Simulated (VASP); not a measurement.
# BaAlGeH (P1) in VASP: single point with r2SCAN

Aim: the single point of BaAlGeH with r2SCAN.

Program: VASP 6.6.1. These are calculated values, not measurements. Logs are shortened: lines on timing, memory, paths and dates and some standing lists are left out, and cuts for length are marked.

### 1 The crystal as given

The typed cell holds 8 atoms: a = 6.635 Å, b = 4.564 Å, c = 6.905 Å, α = 67.88°, β = 99.10°, γ = 72.31°.

The cell was built by a generator and needn't be a form met in nature.

### 2 Single point, r2SCAN

File POSCAR:

```
BaAlGeH
1.0
    2.1433970300      3.7132391900     -5.0639975300
   -2.2684101900      3.9588579100      0.1251176900
    2.0500773600      4.0062454100      5.2364986600
Ba Al Ge H
2 2 2 2
Direct
    0.0068640000      0.9912730000      0.9968660000
    0.5125230000      0.9712180000      0.5190150000
    0.0647260000      0.6748000000      0.6017150000
    0.5751200000      0.6679940000      0.1093780000
    0.4308990000      0.3715320000      0.8818520000
    0.9449220000      0.3158970000      0.3980470000
    0.3917160000      0.6587350000      0.2719260000
    0.8941730000      0.6524970000      0.7722140000
```

File INCAR.step1:

```
SYSTEM = BaAlGeH
ALGO = Normal
EDIFF = 1E-4
ENCUT = 520
GGA = PE
ISMEAR = -5
LASPH = .TRUE.
LCHARG = .FALSE.
LREAL = .FALSE.
LWAVE = .TRUE.
NBANDS = 38
NELM = 100
PREC = Accurate
SIGMA = 0.1199
```

File INCAR.step2:

```
SYSTEM = BaAlGeH
ALGO = Normal
EDIFF = 1E-7
ENCUT = 520
ISIF = 2
ISMEAR = 0
ISTART = 1
LASPH = .TRUE.
LCHARG = .FALSE.
LMIXTAU = .TRUE.
LORBIT = 11
LREAL = .FALSE.
LWAVE = .FALSE.
METAGGA = R2SCAN
NBANDS = 38
NELM = 100
PREC = Accurate
SIGMA = 0.1199
```

File KPOINTS:

```
Automatic mesh
0
Gamma
  3 5 3
  0 0 0.5
```

Potentials or basis: VASP PAW PBE potentials, release 64 (Ba_sv, Al, Ge_d, H).

Started as:

```console
> cat potpaw_PBE.64/Ba_sv/POTCAR potpaw_PBE.64/Al/POTCAR potpaw_PBE.64/Ge_d/POTCAR potpaw_PBE.64/H/POTCAR > POTCAR
> cp INCAR.step1 INCAR
> mpirun -np 1 vasp_std > vasp.out
> cp INCAR.step2 INCAR
> mpirun -np 1 vasp_std > vasp.out
```

OUTCAR:

```text
SYSTEM = BaAlGeH
   EDIFF = 1E-7
   ENCUT = 520
   ISIF = 2
   ISMEAR = 0
   ISTART = 1
   LASPH = .TRUE.
   LORBIT = 11
   LREAL = .FALSE.
   METAGGA = R2SCAN
   NELM = 100
   PREC = Accurate

 ion  position               nearest neighbor table
   1  0.007  0.991  0.997-   7 2.52   8 2.61   8 2.74   4 3.44   3 3.46   6 3.47   5 3.50   3 3.56
                             6 3.62   4 3.66   6 3.73   5 3.76   5 3.77   3 3.78   4 3.93   2 4.27
   2  0.513  0.971  0.519-   8 2.46   7 2.72   7 2.77   5 3.20   3 3.37   6 3.43   4 3.56   4 3.61
                             5 3.63   3 3.66   4 3.68   6 3.73   3 3.95   1 4.27   1 4.32   1 4.47
   3  0.065  0.675  0.602-   8 1.75   5 2.45   6 2.51   6 2.73   2 3.37   1 3.46   1 3.56   2 3.66
                             1 3.78   2 3.95
   4  0.575  0.668  0.109-   7 1.78   6 2.49   5 2.67   5 2.75   1 3.44   2 3.56   2 3.61   1 3.66
                             2 3.68   1 3.93
   5  0.431  0.372  0.882-   3 2.45   4 2.67   4 2.75   2 3.20   1 3.50   2 3.63   1 3.76   1 3.77

   6  0.945  0.316  0.398-   4 2.49   3 2.51   3 2.73   2 3.43   1 3.47   1 3.62   2 3.73   1 3.73

   7  0.392  0.659  0.272-   4 1.78   1 2.52   2 2.72   2 2.77
   8  0.894  0.652  0.772-   3 1.75   2 2.46   1 2.61   1 2.74

  LATTYP: Found a triclinic cell.
 ALAT       =     6.6352367776
 B/A-ratio  =     1.1268119971
 C/A-ratio  =     0.6879055481
 COS(alpha) =     0.0069010784
 COS(beta)  =     0.3039190522
 COS(gamma) =     0.5558325544

  Lattice vectors:

 A1 = (  -2.1433970300,  -3.7132391900,   5.0639975300)
 A2 = (  -6.4618845800,  -3.7606266900,  -0.0473834400)
 A3 = (   2.2684101900,  -3.9588579100,  -0.1251176900)

Analysis of symmetry for initial positions (statically):
=====================================================================
 Subroutine PRICEL returns:
 Original cell was already a primitive cell.

 Routine SETGRP: Setting up the symmetry group for a
 triclinic supercell.

 Subroutine GETGRP returns: Found  1 space group operations
 (whereof  1 operations were pure point group operations)
 out of a pool of  2 trial point group operations.

The static configuration has the point symmetry C_1 .

Analysis of symmetry for dynamics (positions and initial velocities):
=====================================================================
 Subroutine PRICEL returns:
 Original cell was already a primitive cell.

 Routine SETGRP: Setting up the symmetry group for a
 triclinic supercell.

 Subroutine GETGRP returns: Found  1 space group operations
 (whereof  1 operations were pure point group operations)
 out of a pool of  2 trial point group operations.

The dynamic configuration has the point symmetry C_1 .

 Subroutine INISYM returns: Found  1 space group operations
 (whereof  1 operations are pure point group operations),
 and found     1 'primitive' translations

----------------------------------------------------------------------------------------

                                     Primitive cell

  volume of cell :     175.5396

  direct lattice vectors                    reciprocal lattice vectors
     2.143397030  3.713239190 -5.063997530     0.115240708  0.069129879 -0.098005110
    -2.268410190  3.958857910  0.125117690    -0.226342091  0.123080425 -0.005551723
     2.050077360  4.006245410  5.236498660     0.116852519  0.063911789  0.096323329

  length of vectors
     6.635236778  4.564416192  6.904617128     0.166326072  0.257702066  0.164369741

  position of ions in fractional coordinates (direct lattice)
     0.006864000  0.991273000  0.996866000
     0.512523000  0.971218000  0.519015000
     0.064726000  0.674800000  0.601715000
     0.575120000  0.667994000  0.109378000
     0.430899000  0.371532000  0.881852000
     0.944922000  0.315897000  0.398047000
     0.391716000  0.658735000  0.271926000
     0.894173000  0.652497000  0.772214000

  ion indices of the primitive-cell ions
   primitive index   ion index
                 1           1
                 2           2
                 3           3
                 4           4
                 5           5
                 6           6
                 7           7
                 8           8

----------------------------------------------------------------------------------------

 KPOINTS: Automatic mesh

Automatic generation of k-mesh.
 Grid dimensions read from file:
 generate k-points for:    3    5    3

 Generating k-lattice:

  Cartesian coordinates                     Fractional coordinates (reciprocal lattice)
     0.038413569  0.023043293 -0.032668370     0.333333333  0.000000000  0.000000000
    -0.045268418  0.024616085 -0.001110345     0.000000000  0.200000000 -0.000000000
     0.038950840  0.021303930  0.032107776     0.000000000 -0.000000000  0.333333333

  Length of vectors
     0.055442024  0.051540413  0.054789914

  Shift w.r.t. Gamma in fractional coordinates (k-lattice)
     0.000000000  0.000000000  0.500000000

 Subroutine IBZKPT returns following result:
 ===========================================

 Found     23 irreducible k-points:

 Following reciprocal coordinates:
            Coordinates               Weight
  0.000000  0.000000  0.166667      2.000000
  0.333333  0.000000  0.166667      2.000000
 -0.333333  0.000000  0.166667      2.000000
  0.000000  0.200000  0.166667      2.000000
  0.333333  0.200000  0.166667      2.000000
 -0.333333  0.200000  0.166667      2.000000
[... 15 lines left out ...]
  0.333333  0.400000  0.500000      2.000000
 -0.333333  0.400000  0.500000      2.000000
   k-points           NKPTS =     23   k-points in BZ     NKDIM =     23   number of bands    NBANDS=     38
   number of dos      NEDOS =    301   number of ions     NIONS =      8
   total plane-waves  NPLWV =  97200
   dimension x,y,z NGX =    50 NGY =   36 NGZ =   54
   dimension x,y,z NGXF=   100 NGYF=   72 NGZF=  108
   ions per type =               2   2   2   2
   NGX,Y,Z   is equivalent  to a cutoff of  12.53, 13.11, 13.00 a.u.
   NGXF,Y,Z  is equivalent  to a cutoff of  25.06, 26.22, 26.00 a.u.
 SYSTEM =  BaAlGeH
   PREC   = accura    normal or accurate (medium, high low for compatibility)
   ISTART =      1    job   : 0-new  1-cont  2-samecut
   ICHARG =      0    charge: 1-file 2-atom 10-const
   ISPIN  =      1    spin polarized calculation?
   LNONCOLLINEAR =      F non collinear calculations
   LSORBIT =      F    spin-orbit coupling
   LASPH  =      T    aspherical Exc in radial PAW
   ENCUT  =  520.0 eV  38.22 Ry    6.18 a.u.  12.34  8.49 12.84*2*pi/ulx,y,z
   NELM   =    100;   NELMIN=  2; NELMDL=  0     # of ELM steps
   EDIFF  = 0.1E-06   stopping-criterion for ELM
   LREAL  =      F    real-space projection
   EDIFFG = 0.1E-05   stopping-criterion for IOM
   NSW    =      0    number of steps for IOM
   IBRION =     -1    ionic relax: 0-MD 1-quasi-New 2-CG
   NFREE  =      0    steps in history (QN), initial steepest desc. (CG)
   ISIF   =      2    stress and relaxation
   ISYM   =      2    0-nonsym 1-usesym 2-fastsym
   POTIM  = 0.5000    time-step for ionic-motion
   TEBEG  =    0.0;   TEEND  =   0.0 temperature during run
   PSTRESS=    0.0 pullay stress
   NELECT =      56.0000    total number of electrons
   NUPDOWN=      -1.0000    fix difference up-down
   EMIN   =  10.00;   EMAX   =-10.00  energy-range for DOS
   EFERMI =   0.00;   METHOD = LEGACY
   ISMEAR =     0;   SIGMA  =   0.12  broadening in eV -4-tet -1-fermi 0-gaus
   EFERMI_NEDOS =   21; number of points for ismear=-14 and -15
   IALGO  =     38    algorithm
   IMIX   =      4    mixing-type and parameters
     AMIX     =   0.40;   BMIX     =  1.00
     AMIX_MAG =   1.60;   BMIX_MAG =  1.00
  volume/ion in A,a.u.               =      21.94       148.07
  Fermi-wavevector in a.u.,A,eV,Ry     =   1.118611  2.113869 17.024849  1.251291
  Thomas-Fermi vector in A             =   2.255244
   LORBIT       =     11    0 simple, 1 ext, 2 COOP (PROOUT), +10 PAW based schemes
   METAGGA = R2SCAN    functional components
   LHFCALC =     F    Hartree Fock is set to
   AEXX    =    0.0000 exact exchange contribution
   IVDW    =     0    specifies the selected vdW correction
   LEPSILON=     F    determine dielectric tensor
   LRPA    =     F    only Hartree local field effects (RPA)
 non-spin polarized calculation
 Gauss-broadening in eV      SIGMA  =   0.12
  energy-cutoff  :      520.00
  volume of cell :      175.54
 maximum number of plane-waves:      4754
 NGX is ok and might be reduce to    50
   NGX = 25   NGY = 17   NGZ = 25

 number of electron      55.9999997 magnetization

 Free energy of the ion-electron system (eV)
  ---------------------------------------------------
  ext. energy  EPLUGINS =         0.00000000
  ---------------------------------------------------
  free energy    TOTEN  =      -105.47724476 eV

  energy without entropy =     -105.47724468  energy(sigma->0) =     -105.47724472

 E-fermi :   3.7538     XC(G=0):  -9.8229

 val. band max:        3.3524698185   @ k =   0.3333   0.0000   0.5000
 cond. band min:       4.1550523796   @ k =   0.3333   0.0000   0.5000
 fundamental gap:      0.8025825611
 Fermi energy:         3.7537602189

 k-point     1 :       0.0000    0.0000    0.1667
  band No.  band energies     occupation
      1     -24.8988      2.00000
      2     -24.8159      2.00000
      3     -20.5789      2.00000
      4     -20.5742      2.00000
      5     -20.5241      2.00000
      6     -20.5222      2.00000
[... 30 lines left out ...]
     37       8.1734      0.00000
     38       8.3519      0.00000
[... 900 lines left out ...]
     37       8.9694      0.00000
     38       9.0471      0.00000

------------------------ aborting loop because EDIFF is reached ----------------------------------------

  FORCE on cell =-STRESS in cart. coord.  units (eV):
  Direction    XX          YY          ZZ          XY          YZ          ZX
  --------------------------------------------------------------------------------------
  -------------------------------------------------------------------------------------
  Total        1.4194311     -3.9697954      0.8639942      2.7999753     -3.1886127     -0.1466047
  in kB       12.9553727    -36.2329524      7.8858118     25.5558193    -29.1029739     -1.3380844
  external PRESSURE =      -5.1305893 kB  Pullay stress =       0.0000000 kB

 VOLUME and BASIS-vectors are now :
 -----------------------------------------------------------------------------
  energy-cutoff  :      520.00
  volume of cell :      175.54
      direct lattice vectors                 reciprocal lattice vectors
     2.143397030  3.713239190 -5.063997530     0.115240708  0.069129879 -0.098005110
    -2.268410190  3.958857910  0.125117690    -0.226342091  0.123080425 -0.005551723
     2.050077360  4.006245410  5.236498660     0.116852519  0.063911789  0.096323329

 POSITION                                       TOTAL-FORCE (eV/Angst)
 -----------------------------------------------------------------------------------
     -0.19025      7.94349      5.30935        -0.065717     -0.043191      0.118111
     -0.04056      7.82734      0.24392        -0.978663     -0.091066     -0.242670
     -0.15843      5.32240      2.90754         0.102860     -0.475590      0.190665
     -0.05834      5.21825     -2.25607        -0.430114     -0.219128      0.512934
      1.88867      6.60379      2.48223         1.348467      0.049420      0.141285
      2.12479      6.35399     -2.66119        -0.223793      0.545437     -0.023912
     -0.09721      5.15178     -0.47729         0.104138      0.130326     -0.411837
      2.01954      8.99710     -0.40275         0.142821      0.103791     -0.284575
 -----------------------------------------------------------------------------------
    total drift:                                0.004762      0.001387      0.001651

  FREE ENERGIE OF THE ION-ELECTRON SYSTEM (eV)
  ---------------------------------------------------
  free  energy   TOTEN  =      -105.4772447599 eV

  energy  without entropy=     -105.4772446778  energy(sigma->0) =     -105.47724472

 total charge

# of ion       s       p       d       tot
------------------------------------------
    1        2.018   5.615   0.320   7.953
    2        2.021   5.615   0.335   7.971
    3        0.412   0.380   0.000   0.792
    4        0.411   0.361   0.000   0.772
    5        1.096   1.333   9.966  12.395
    6        1.091   1.347   9.966  12.404
    7        0.553   0.006   0.000   0.559
    8        0.566   0.007   0.000   0.573
--------------------------------------------------
tot          8.167  14.665  20.588  43.420
```

It took 8.4 min on 1 thread of Intel Xeon Platinum 8488C (Sapphire Rapids), shared host; peak memory 0.42 GiB.

What came out:

```
Free energy                                           : -105.4772 eV
Pressure                                              : -0.5 GPa
Largest force                                         : 1.357 eV/Å
Band gap on the k mesh                                : 0.80 eV, direct
Valence electrons inside the program's atomic spheres : Ba 7.95, 7.97; Al 0.79, 0.77; Ge 12.39, 12.40; H 0.56, 0.57
```

Forces on the atoms (eV/Å):
```
Ba  -0.066 -0.043  0.118
Ba  -0.979 -0.091 -0.243
Al   0.103 -0.476  0.191
Al  -0.430 -0.219  0.513
Ge   1.348  0.049  0.141
Ge  -0.224  0.545 -0.024
H    0.104  0.130 -0.412
H    0.143  0.104 -0.285
```

Stress tensor (GPa, compression positive):
```
 1.30  2.56 -0.13
 2.56 -3.62 -2.91
-0.13 -2.91  0.79
```

Caveat: the PAW data sets were made with another functional, which shifts forces and pressure a little; spin-orbit coupling is left out, which moves the levels of the heavy elements.
